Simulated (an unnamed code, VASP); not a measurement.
**SbAs in two plane-wave programs**

One calculation is typed for both programs; each brings its own data sets. How far apart do they land? The cell is generated by rule, not measured, and may not be a known phase. The cell is taken from a series of runs on this material, whose earlier steps may have relaxed, scaled, displaced or heated it; both programs get it as it stands.

Method: plane waves, with VASP 6.6.1 beside it; PBEsol, in the unnamed code.

The structure was built from a prototype and need not be the compound's stable phase.

## Step 1: The starting structure

It takes space group Pmm2 (No. 25, orthorhombic). Conventional cell: a = 4.545 Å, b = 9.090 Å, c = 6.428 Å, α = 90.00°, β = 90.00°, γ = 90.00°. Sb has 4 As at 2.78 to 2.81 Å nearest. Nearest to Sb lie 4 As at 2.77 to 2.79 Å. Sb has 4 As at 2.79 to 2.80 Å nearest. As has 4 Sb at 2.79 to 2.80 Å nearest. Nearest to As lie 4 Sb at 2.77 to 2.81 Å. Nearest to As lie 4 Sb at 2.78 to 2.79 Å. Farther neighbours are not listed.

Structure file:

```xyz
8
Lattice="0.0000 3.2138 3.2138 -6.4277 0.0000 0.0000 0.0000 -6.4277 6.4277" Properties=species:S:1:pos:R:3 pbc="T T T"
Sb    0.0000   -0.0964    0.0964
Sb    0.0000   -3.1174    3.1174
Sb   -3.4192    0.0000    3.2138
Sb   -3.0085   -3.2138    6.4277
As   -4.8208   -4.7204    7.9343
As   -4.8208   -1.7072    4.9211
As   -1.8269   -1.6069    1.6069
As   -1.3869   -4.8208    4.8208
```

## Step 2: VASP: single point, PBEsol, pair 1

With cell and atoms fixed, the geometry can't cause a difference; cores, projectors, grids and the points listed under the comparison can.

Lines of VASP's logs that name or quote its potential files are left out.

INCAR reads:

```
SYSTEM = SbAs
PREC = Accurate
ENCUT = 500
EDIFF = 1E-06
NELM = 120
ISMEAR = 1
SIGMA = 0.2
LREAL = .FALSE.
ALGO = Normal
GGA = PS
NBANDS = 28
LORBIT = 11
LWAVE = .FALSE.
LCHARG = .FALSE.
ISIF = 2
LASPH = .TRUE.
GGA_COMPAT = .FALSE.
KPAR = 2
```

POSCAR reads:

```
SbAs
1.0
    0.0000000000      3.2138340659      3.2138340659
   -6.4276681319      0.0000000000      0.0000000000
    0.0000000000     -6.4276681319      6.4276681319
Sb As
4 4
Direct
    0.0000000000      0.0000000000      0.0150006854
    0.0000000000      0.0000000000      0.4849993146
    0.5000000000      0.5319517580      0.2500000000
    0.5000000000      0.4680482420      0.7500000000
    0.5000000000      0.7500000000      0.9843944324
    0.5000000000      0.7500000000      0.5156055676
    0.0000000000      0.2842270316      0.2500000000
    0.0000000000      0.2157729684      0.7500000000
```

KPOINTS reads:

```
Automatic mesh
0
Gamma
8 6 4
0 0 0
```

PAW data sets: Sb and As (PBE family, release 64).

Run with:

```sh
mpirun -np 2 vasp_std
```

Numbers of over 12 decimals in the logs are rounded to 6 here.

Log:

```text
[banner, memory and clock lines left out]
running    2 mpi-ranks, on    1 nodes
 distrk:  each k-point on    1 cores,    2 groups
 distr:  one band on    1 cores,    1 groups

 POSCAR found type information on POSCAR SbAs
 POSCAR found :  2 types and       8 ions
|                                                                             |
|               ----> ADVICE to this user running VASP <----                  |
|                                                                             |
|     You enforced a specific xc type in the INCAR file but a different       |
|     [... a line on the potential file left out ...]
|     I HOPE YOU KNOW WHAT YOU ARE DOING!                                     |
|                                                                             |

 LDA part: xc-table for (Slater+PW92), standard interpolation
 POSCAR, INCAR and KPOINTS ok, starting setup
 FFT: planning ... GRIDC
 FFT: planning ... GRID_SOFT
 FFT: planning ... GRID
 WAVECAR not read
 entering main loop
       N       E                     dE             d eps       ncg     rms          rms(c)
DAV:   1     0.183679885367E+03    0.18368E+03   -0.13446E+04  3360   0.108E+03
DAV:   2    -0.167731276723E+02   -0.20045E+03   -0.19525E+03  4096   0.176E+02
DAV:   3    -0.356142370972E+02   -0.18841E+02   -0.18441E+02  4108   0.565E+01
DAV:   4    -0.361323024487E+02   -0.51807E+00   -0.51266E+00  4256   0.961E+00
DAV:   5    -0.361418443781E+02   -0.95419E-02   -0.95303E-02  4356   0.144E+00    0.610E+00
DAV:   6    -0.358152618786E+02    0.32658E+00   -0.97963E-01  4016   0.292E+00    0.379E+00
DAV:   7    -0.357821081059E+02    0.33154E-01   -0.14113E-01  3944   0.146E+00    0.116E+00
DAV:   8    -0.357752276971E+02    0.68804E-02   -0.12743E-02  4252   0.470E-01    0.231E-01
DAV:   9    -0.357751007787E+02    0.12692E-03   -0.17283E-03  4200   0.187E-01    0.740E-02
DAV:  10    -0.357751341312E+02   -0.33353E-04   -0.10755E-04  4284   0.439E-02    0.293E-02
DAV:  11    -0.357751519298E+02   -0.17799E-04   -0.41602E-05  3864   0.264E-02    0.683E-03
DAV:  12    -0.357751521613E+02   -0.23150E-06   -0.47172E-06  3880   0.978E-03
   1 F= -.35775152E+02 E0= -.35772523E+02  d E =-.788754E-02
```

Hardware: 2 MPI ranks of Intel Xeon 6975P-C (Granite Rapids), shared host.

OUTCAR, selected parts (step 2):

```text
ion  position               nearest neighbor table
   1  0.000  0.000  0.015-   8 2.78   5 2.80   5 2.80   7 2.81
   2  0.000  0.000  0.485-   8 2.78   6 2.80   6 2.80   7 2.81
   3  0.500  0.532  0.250-   7 2.77   7 2.77   5 2.79   6 2.79
   4  0.500  0.468  0.750-   8 2.79   8 2.79   5 2.80   6 2.80
   5  0.500  0.750  0.984-   3 2.79   1 2.80   1 2.80   4 2.80
   6  0.500  0.750  0.516-   3 2.79   2 2.80   2 2.80   4 2.80
   7  0.000  0.284  0.250-   3 2.77   3 2.77   1 2.81   2 2.81
   8  0.000  0.216  0.750-   1 2.78   2 2.78   4 2.79   4 2.79

  LATTYP: Found a simple orthorhombic cell.
 ALAT       =     4.5450477232
 B/A-ratio  =     1.4142135624
 C/A-ratio  =     2.0000000000

 Subroutine GETGRP returns: Found  4 space group operations
 (whereof  2 operations were pure point group operations)

The static configuration has the point symmetry C_1h.
 The point group associated with its full space group is C_2v.

 Found     60 irreducible k-points:

   k-points           NKPTS =     60   k-points in BZ     NKDIM =     60   number of bands    NBANDS=     28

   dimension x,y,z NGX =    36 NGY =   48 NGZ =   70
   dimension x,y,z NGXF=    72 NGYF=   96 NGZF=  140

   ENCUT  =  500.0 eV  36.75 Ry    6.06 a.u.   8.29 11.72 16.57*2*pi/ulx,y,z

   NELECT =      40.0000    total number of electrons

 k-points in reciprocal lattice and weights: Automatic mesh
   0.00000000  0.00000000  0.00000000       0.005
   0.12500000  0.00000000  0.00000000       0.010
   0.25000000  0.00000000  0.00000000       0.010
   0.37500000  0.00000000  0.00000000       0.010
   0.50000000  0.00000000  0.00000000       0.005
   0.00000000  0.16666667  0.00000000       0.010
   0.12500000  0.16666667  0.00000000       0.021
   0.25000000  0.16666667  0.00000000       0.021
   0.37500000  0.16666667  0.00000000       0.021
[...]
0.37500000  0.50000000  0.50000000       0.010
   0.50000000  0.50000000  0.50000000       0.005

 average (electrostatic) potential at core
       1 -88.8930       2 -88.8930       3 -88.9657       4 -88.8191       5 -50.8247
       6 -50.8247       7 -50.7525       8 -50.8553

 E-fermi :   3.9004

 k-point     1 :       0.0000    0.0000    0.0000
  band No.  band energies     occupation
    ...
     17       1.9759      2.00000
     18       3.0832      2.00000
     19       3.0962      2.00000
     20       3.2736      2.00009
     21       3.3644      2.00100
     22       4.5538     -0.00004
     23       4.6043     -0.00001
     24       4.6408     -0.00000
     25       5.8659     -0.00000
     26       6.0382     -0.00000
    ...

 k-point     2 :       0.1250    0.0000    0.0000
  band No.  band energies     occupation
    ...
     17       2.1270      2.00000
     18       3.2615      2.00006
     19       3.5007      2.01607
     20       3.6101      2.05951
     21       3.8234      1.60098
     22       4.6609     -0.00000
     23       4.7924     -0.00000
     24       4.8243     -0.00000
     25       4.9147     -0.00000
     26       5.2072     -0.00000
    ...

 k-point     3 :       0.2500    0.0000    0.0000
  band No.  band energies     occupation
    ...
     17       2.4300      2.00000
     18       3.3386      2.00052
     19       3.7607      1.91860
     20       3.7925      1.78187
     21       3.9240      0.80148
     22       3.9923      0.30606
     23       4.8762     -0.00000
     24       5.2290     -0.00000
     25       5.2842     -0.00000
     26       5.8352     -0.00000
    ...

  Total       -0.1163341     -0.8202784     -0.8202784      0.0000000      0.0090701      0.0000000
  in kB       -0.7018709     -4.9489326     -4.9489326      0.0000000      0.0547218      0.0000000
  external PRESSURE =      -3.5332454 kB  Pullay stress =       0.0000000 kB

  energy-cutoff  :      500.00
  volume of cell :      265.56
      direct lattice vectors                 reciprocal lattice vectors
     0.000000000  3.213834066  3.213834066     0.000000000  0.155577416  0.155577416
    -6.427668132  0.000000000  0.000000000    -0.155577416  0.000000000  0.000000000
     0.000000000 -6.427668132  6.427668132     0.000000000 -0.077788708  0.077788708

 POSITION                                       TOTAL-FORCE (eV/Angst)
 -----------------------------------------------------------------------------------
      0.00000     -0.09642      0.09642         0.065543     -0.073037      0.073037
      0.00000     -3.11741      3.11741         0.065543      0.073037     -0.073037
     -3.41921     -0.00000      3.21383        -0.124436      0.000000     -0.000000
     -3.00846     -3.21383      6.42767         0.183806      0.000000     -0.000000
     -4.82075     -4.72044      7.93428        -0.005563      0.015006     -0.015006
     -4.82075     -1.70722      4.92106        -0.005563     -0.015006      0.015006
     -1.82692     -1.60692      1.60692        -0.156135     -0.000000     -0.000000
     -1.38692     -4.82075      4.82075        -0.023194      0.000000     -0.000000
 -----------------------------------------------------------------------------------
    total drift:                                0.000009      0.000000     -0.000000

  FREE ENERGIE OF THE ION-ELECTRON SYSTEM (eV)
  ---------------------------------------------------
  free  energy   TOTEN  =       -35.7751521613 eV

  energy  without entropy=      -35.7672646184  energy(sigma->0) =      -35.77252298

 total charge
# of ion       s       p       d       tot
------------------------------------------
    1        1.250   1.077   0.035   2.362
    2        1.250   1.077   0.035   2.362
    3        1.244   1.081   0.037   2.361
    4        1.246   1.089   0.034   2.369
    5        1.329   1.330   0.029   2.688
    6        1.329   1.330   0.029   2.688
    7        1.327   1.340   0.028   2.696
    8        1.325   1.338   0.029   2.692
--------------------------------------------------
tot         10.301   9.662   0.255  20.219

[... 3 further parts left out ...]
```

The run ends at a pressure of -0.35 GPa, with forces up to 0.18 eV/Å.

## Step 3: unnamed code: single point, PBEsol, pair 1

The unnamed code runs on its default PAW (the set named soft_2) files.

The same cell, functional, mesh and smearing now go to the unnamed code, which takes its cutoff from its data sets.

input.yaml reads:

```yaml
crystal:
  lattice:
    - [0.0, 3.2138340659, 3.2138340659]
    - [-6.4276681319, 0.0, 0.0]
    - [0.0, -6.4276681319, 6.4276681319]
  atoms:
    - { symbol: Sb, position: [0.0, 0.0, 0.0150006854] }
    - { symbol: Sb, position: [0.0, 0.0, 0.4849993146] }
    - { symbol: Sb, position: [0.5, 0.531951758, 0.25] }
    - { symbol: Sb, position: [0.5, 0.468048242, 0.75] }
    - { symbol: As, position: [0.5, 0.75, -0.0156055676] }
    - { symbol: As, position: [0.5, 0.75, 0.5156055676] }
    - { symbol: As, position: [0.0, 0.2842270316, 0.25] }
    - { symbol: As, position: [0.0, 0.2157729684, 0.75] }
kpoints:
  mp_grid: { grid: [8, 6, 4] }
hamiltonian:
  xc: pbesol
scf:
  occupations: { method: methfessel_paxton, width: 0.2 }
output:
  forces: true
  stress: true
  eigenvalues: true
```

Run with:

```sh
dft run input.yaml --threads 4 --pin off --max-ram 7168MiB --backend cpu --events-out ev --progress --plain --runs-dir out
```

Log:

```text
Engine: dft, aarch64-unknown-linux-gnu
Pseudopotentials: kind: paw
Pseudopotential: Sb, paw, valence charge 15, recommended cutoff 420 eV (normal), Sb.paw
Pseudopotential: As, paw, valence charge 15, recommended cutoff 420 eV (normal), As.paw
Functional definition: PBEsol
  exchange = pbesol_x
  correlation = pbesol_c
Crystal: 8 atoms, lattice volume = 265.559 Å³
Basis set: ecut = 420 eV, 5197 PW (Γ), exchange–correlation on 64×90×128 points (8 copies of the dense FFT grid, shifted against one another)
Bands: 72, of which v1, the nominal top of the filled ones, is band 60 counted from 1 (59 counted from 0)
Symmetry: 4 space group operations
Space group: Pmm2 (ITA 25), of the structure as read, at distance tolerance 6.4e-5 Å
k-points: 60 of 192 (time reversal used)
Non-local potential: Sb, projectors of the file, l = 0: 2, l = 1: 2, l = 2: 2, l = 3: 2
Non-local potential: As, projectors of the file, l = 0: 2, l = 1: 2, l = 2: 3, l = 3: 1
PAW form: soft (Blöchl's): semilocal exchange-correlation on the pseudo side does not see the compensation charge
PAW frozen core: Sb, regenerated for the run's functional, and the local potential with it (the file was generated under x = pbe(κ = 0.804, μ = 0.219515), c = pbe(β = 0.066725))
PAW frozen core: As, regenerated for the run's functional, and the local potential with it (the file was generated under x = pbe(κ = 0.804, μ = 0.219515), c = pbe(β = 0.066725))
PAW one-centre angular grid: Sb, 590 points (default); XC on 64 Gauss nodes
PAW one-centre angular grid: As, 590 points (default); XC on 64 Gauss nodes
Initial density: superposition of atomic densities (neutral atoms: chi_scale 0, normalization atom), corrected by the library's trained network
Initial wavefunctions: pseudopotential atomic-orbital guess
Functional: x = pbesol(κ = 0.804, μ = 0.123457), c = pbesol(β = 0.046)
SCF iter   1: F=—  HF=-44881.523192 eV  |F-HF|=—  |Δ(HF+E_count)|=         —  Δρ=2.53e-3  dr2=3.20e-2  ethr=1.77e-3  ⟨swp⟩=6.1  Hψ=15622  notcnv=0
preconditioner: auto → LDOS  [metal: Δε(μ)=0.027 eV  Ē_g=7.858 eV  σ=0.200 eV  W_gap=0.11  n_scr=56 (ndim 8)  ℏωp=14.4 eV  f_vac=0.102  D(μ)=5.31/eV (n_scr^D=32)  β→1.0]
SCF iter   2: F=—  HF=-44881.514838 eV  |F-HF|=—  |Δ(HF+E_count)|=   8.35e-3  S|Δr|=    0.00e0  Δρ=9.92e-4  dr2=3.53e-3  ethr=2.67e-5  ⟨swp⟩=2.1  Hψ=7805  notcnv=0
SCF iter   3: F=—  HF=-44881.513747 eV  |F-HF|=—  |Δ(HF+E_count)|=   1.09e-3  S|Δr|=    0.00e0  Δρ=4.78e-4  dr2=9.32e-4  ethr=2.94e-6  ⟨swp⟩=2.0  Hψ=7718  notcnv=0
SCF iter   4: F=—  HF=-44881.513389 eV  |F-HF|=—  |Δ(HF+E_count)|=   3.58e-4  S|Δr|=    0.00e0  Δρ=1.29e-4  dr2=7.53e-5  ethr=7.77e-7  ⟨swp⟩=2.0  Hψ=7686  notcnv=0
SCF iter   5: F=—  HF=-44881.513438 eV  |F-HF|=—  |Δ(HF+E_count)|=   4.89e-5  S|Δr|=    0.00e0  Δρ=4.48e-5  dr2=8.22e-6  ethr=6.27e-8  ⟨swp⟩=2.0  Hψ=6491  notcnv=0
SCF iter   6: F=—  HF=-44881.513436 eV  |F-HF|=—  |Δ(HF+E_count)|=   1.58e-6  S|Δr|=    0.00e0  Δρ=9.97e-6  dr2=4.17e-7  ethr=6.85e-9  ⟨swp⟩=2.0  Hψ=6796  notcnv=0
SCF iter   7: F=-44881.513436 eV  HF=-44881.513436 eV  |F-HF|=8.59e-8  |Δ(HF+E_count)|=   5.98e-9  S|Δr|=    0.00e0  Δρ=4.86e-6  dr2=9.23e-8  ethr=8.33e-11  ⟨swp⟩=10.2  Hψ=20722  notcnv=0
SCF 1 converged in 7 iterations: F = -44881.513436 eV  dr2 = 9.23e-8
  greatest PAW one-centre occupation: 0.999 electrons in one spin orbital (limit 2), on the As atom at site 5 (counted from 0), in its partial waves of l = 2
SCF converged after 7 iterations
Stability not checked: this state was not tested for a lower state beside it, because cold or Methfessel-Paxton smearing, or corrected tetrahedra, fill the levels in a way that the test cannot read (fill_not_monotonic; see scf.lower_state_search)
Free energy (F): -44881.513436 eV
Harris-Foulkes:  -44881.513436 eV  (|F-HF|=8.59e-8)
Internal energy: -44881.505686 eV  (E = F + TS)
E sigma→0 (E₀):  -44881.511499 eV
Entropy (-TS):   -0.007750 eV (-0.969 meV/atom)
Fermi energy:    6.887372 eV
--- Per-component energies (eV) ---
  E_band       = -1995.395399
  E_kinetic    = 1233.916933
  E_local      = -15725.645608  (includes V_loc(G=0)·N_el)
  E_nonlocal   = -1221.580854
  E_hartree    = 7726.646680
  E_xc         = -860.481034
  E_vxc        = -697.192092  (∫ρ·V_xc dr)
  E_paw        = -25162.360924  (= ΣΔE_a)
  E_vpaw       = -1038.190969  (= ΣTr[D̂ρ^β])
  E_aug_tail   = 0.000023  (compensation charges beyond the density's cutoff)
  E_ewald      = -10877.194046
  E_core_change = 5.193143  (= ΣΔE_core)
  E_smearing   = -0.007750  (= −TS)
  E_closure    = 0.000000  (closes the sum)
  Σ components = -44881.513436   (vs F -44881.513436, Δ=0.00e0)
--- Forces (eV/Å), atoms counted from 1 ---
  atom   1  Sb     0.06752905    -0.06405915     0.06405915
  atom   2  Sb     0.06752905     0.06405915    -0.06405915
  atom   3  Sb    -0.11949719     0.00000000     0.00000000
  atom   4  Sb     0.18302073     0.00000000     0.00000000
  atom   5  As    -0.00662970     0.01045953    -0.01045953
  atom   6  As    -0.00662970    -0.01045953     0.01045953
  atom   7  As    -0.16133514    -0.00000000     0.00000000
  atom   8  As    -0.02393935     0.00000000     0.00000000
  max |Σ_I F_I| component: 4.77e-5 eV/Å
--- Stress (GPa, compression-positive) ---
       -0.188071      -0.000000       0.000000
       -0.000000      -0.627527       0.013598
        0.000000       0.013598      -0.627527
  P = ⅓ Tr σ = -0.4810 GPa (-4.810 kbar)
--- Band table (eV; the first three rows and the last of 60) ---
  k-point 0: bands = [... 56 lower, 4.9677, 6.0741, 6.0805, 6.2600, 6.3538, 7.5444, 7.5948, 7.6326, ... 8 higher]
  k-point 1: bands = [... 56 lower, 5.1325, 5.8426, 6.2086, 6.3143, 6.8971, 7.6923, 7.6986, 7.9156, ... 8 higher]
  k-point 2: bands = [... 56 lower, 5.4438, 5.5091, 6.2580, 6.3183, 7.8795, 7.9625, 7.9670, 7.9983, ... 8 higher]
  k-point 59: bands = [... 56 lower, 6.0440, 6.0831, 6.5688, 6.6264, 8.0866, 8.1162, 8.6294, 8.6863, ... 8 higher]
```

Run time: 19 s. Hardware: 4 threads of Arm Neoverse V2, shared host; peak memory 1.1 GiB.

The run ends at a pressure of -0.48 GPa, with forces up to 0.18 eV/Å.

## Step 4: Differences

Known differences besides the potentials themselves: the data sets hold 120 valence electrons in the unnamed code (on its default PAW (the set named soft_2) files) and 40 in VASP; the cutoff is 420 eV in the unnamed code and 500 eV in VASP; the unnamed code makes its cores anew for this functional, VASP keeps those of its PBE data sets. Total energies have different zeros and are not compared.

Both answers:

```csv
quantity,unnamed code,VASP,difference
pressure (GPa),-0.48,-0.35,-0.13
```

Forces (eV/Å; atoms numbered as in POSCAR):

```csv
atom,"unnamed code x, y, z","VASP x, y, z"
Sb1,"0.068, -0.064, 0.064","0.066, -0.073, 0.073"
Sb2,"0.068, 0.064, -0.064","0.066, 0.073, -0.073"
Sb3,"-0.119, 0.000, 0.000","-0.124, 0.000, 0.000"
Sb4,"0.183, 0.000, 0.000","0.184, 0.000, 0.000"
As5,"-0.007, 0.010, -0.010","-0.006, 0.015, -0.015"
As6,"-0.007, -0.010, 0.010","-0.006, -0.015, 0.015"
As7,"-0.161, 0.000, 0.000","-0.156, 0.000, 0.000"
As8,"-0.024, 0.000, 0.000","-0.023, 0.000, 0.000"
```

The forces differ by 4.4 meV/Å r.m.s., which is 6.7 % of the r.m.s. force of 0.066 eV/Å (both taken over all components).

(Continued in part 2 of 2.)

[Lines on the potential files, build, host, timing and source positions are cut from VASP's logs without a mark.]

[Logs are printed without paths, hosts, clocks, repeated set-up lines and the standing remarks that a program may print on its own settings, such as how far it seeks lower states.]

[Hosts, paths, dates, database ids (printed as entryN), source tags and the programs' standing remarks are cut or masked in the printed files.]

[VASP runs that did not converge can be left out without a line of their own.]
